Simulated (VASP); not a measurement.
VASP runs on Gd (space group P6_3/mmc) share one base input (PBE GGA, plane waves, VASP's PBE PAW potentials (set 64)) and change the settings named in each case.

### POSCAR
```
Gd
1
    3.6288190000     0.0000000000     0.0000000000
   -1.8144100000     3.1426500000     0.0000000000
    0.0000000000     0.0000000000     5.8804740000
Gd
2
Direct
  0.3333330000   0.6666670000   0.2500000000
  0.6666670000   0.3333330000   0.7500000000
```

**KPOINTS**
```
Automatic mesh
0
Gamma
7 7 4
0 0 0
```

INCAR:
```
# general
SYSTEM  = Gd
PREC    = Accurate
ENCUT   = 300
LREAL   = F
LASPH   = T

# electronic loop
EDIFF   = 1E-6
NELM    = 100
ALGO    = Normal
LMAXMIX = 6

# smearing
ISMEAR  = 0
SIGMA   = 0.1

# functional
GGA     = PE

# spin
ISPIN   = 2

# ions
ISIF    = 2

# output
LWAVE   = F
LCHARG  = F
LORBIT  = 11
```

POTCAR, in this order: Gd (PBE.64 set). Program: vasp_std. The INCAR's line for the spin-polarised start is left out here.

| change | E(σ→0) (eV/atom) | pressure (GPa) | −TS (eV) |
|---|---|---|---|
| base run | -11.6226 | -0.09 | -0.0199 |
| GGA = PS | -11.9440 | ? | ? |
| GGA_COMPAT = .FALSE., ISPIN removed, LNONCOLLINEAR = .TRUE., LSORBIT = .TRUE., another spin-polarised start, program vasp_ncl | -12.2504 | ? | ? |
| KPOINTS 3×3×2 Γ-centred mesh | -11.6229 | -1.92 | -0.0198 |

**Question.** What belongs in the gaps?

**Answer.** 
- GGA_COMPAT = .FALSE., ISPIN removed, LNONCOLLINEAR = .TRUE., LSORBIT = .TRUE., another spin-polarised start, program vasp_ncl, pressure (GPa): 0.04
- GGA_COMPAT = .FALSE., ISPIN removed, LNONCOLLINEAR = .TRUE., LSORBIT = .TRUE., another spin-polarised start, program vasp_ncl, −TS (eV): -0.0222
- GGA = PS, pressure (GPa): -2.42
- GGA = PS, −TS (eV): -0.0200

Energies of different potentials or functionals have different zeros.  All runs start ferromagnetic with 7 μB per atom; the spin–orbit run has the same moments, set along c. At 300 eV the pressure can carry a Pulay error. It also depends strongly on the k-mesh, as the 3×3×2 row shows, and no mesh denser than 7×7×4 is shown, so the small pressure shift with spin–orbit coupling may not be converged.

Left out are runs that ran out of time, are held back, or changed the cell or the kind of run, fixed moments of cells without a moment, rows past the twelfth, gaps on odd meshes, pressures of charged cells and columns that move by less than the noise.

The structure comes from a computed database's Gd entry; how it stands against other phases isn't given here. The cell was not relaxed at this level, its lattice was scaled by up to 2.5 %.
